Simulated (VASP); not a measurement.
Here is the system:

```xyz
2
Lattice="0.0000 2.4489 2.4489 2.5468 0.0000 2.4489 2.5468 2.4489 0.0000" Properties=species:S:1:pos:R:3 pbc="T T T"
Eu     0.0000     0.0000     0.0000
O      2.5468     2.4489     2.4489
```

Method: PBEsol GGA, VASP's PBE PAW potentials (set 64) (plane waves; VASP). Numerical set-up: 600 eV cut-off, 8×8×8 Γ-centred mesh, Gaussian smearing of 0.050 eV, potentials Eu_2 O.

The 4f electrons are frozen in the core of the lanthanide potential, so 4f levels, which can set the real gap, and their magnetism are missing.

Task: Give the stress tensor in GPa (positive for a compressed cell).

Result: 
```
-8.77   0.00   0.00
 0.00  -1.96   0.00
 0.00   0.00  -1.96
```
The pressure is its mean diagonal, -4.23 GPa.

The compound is EuO in the rock salt structure. This cell was strained or had an atom moved on purpose.
